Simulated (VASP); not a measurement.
Calculation: PBEsol GGA, VASP's PBE PAW potentials (set 64) (plane waves; VASP).

Input for VASP

File POSCAR:
```
BaF2
1
    0.0000000000     3.0881704996     3.0881704996
    3.0881704996     0.0000000000     3.0881704996
    3.0881704996     3.0881704996     0.0000000000
Ba F
1 2
Direct
  0.0000000000   0.0000000000   0.0000000000
  0.2500000000   0.2500000000   0.2500000000
  0.7500000000   0.7500000000   0.7500000000
```

KPOINTS:
```
Automatic mesh
0
Gamma
6 6 6
0 0 0
```

### INCAR
```
SYSTEM = BaF2
PREC = Accurate
ENCUT = 620
EDIFF = 1E-6
NELM = 100
ALGO = Normal
LREAL = .FALSE.
LASPH = .TRUE.
ISMEAR = 0
SIGMA = 0.05
GGA = PS
LMAXMIX = 4
LWAVE = .FALSE.
LCHARG = .FALSE.
IBRION = 2
ISIF = 3
NSW = 40
EDIFFG = -0.02
PSTRESS = 50
```

POTCAR, in this order: Ba_sv F (PBE.64 set). Program: vasp_std.

Energy and stress use the plane-wave basis of the starting cell.

**Question.** Predict the energy per atom (σ→0), volume per atom.

**Answer.** 
The energy per atom (σ→0) is -5.862 eV/atom and the volume per atom comes out as 18.30 Å^3/atom.

**OSZICAR**
```
...
DAV:   3    -0.175887750319E+02    0.59655E-02   -0.13277E-02   576   0.110E+00    0.231E-01
DAV:   4    -0.175871950244E+02    0.15800E-02   -0.90391E-03   760   0.656E-01    0.718E-02
DAV:   5    -0.175872284525E+02   -0.33428E-04   -0.23620E-04   536   0.137E-01    0.419E-02
DAV:   6    -0.175872845873E+02   -0.56135E-04   -0.10023E-04   568   0.937E-02    0.177E-02
DAV:   7    -0.175872853243E+02   -0.73693E-06   -0.12563E-05   640   0.290E-02    0.626E-03
DAV:   8    -0.175872864527E+02   -0.11284E-05   -0.14353E-06   400   0.102E-02    0.142E-03
DAV:   9    -0.175872864084E+02    0.44338E-07   -0.10275E-07   272   0.255E-03
   3 F= -.15873924E+02 E0= -.15873924E+02  d E =-.662249E-01
```

The compound is BaF2 in the fluorite structure. This run relaxes it under an external pressure of 5 GPa. Symmetry was kept, so distortions that lower it aren't found.
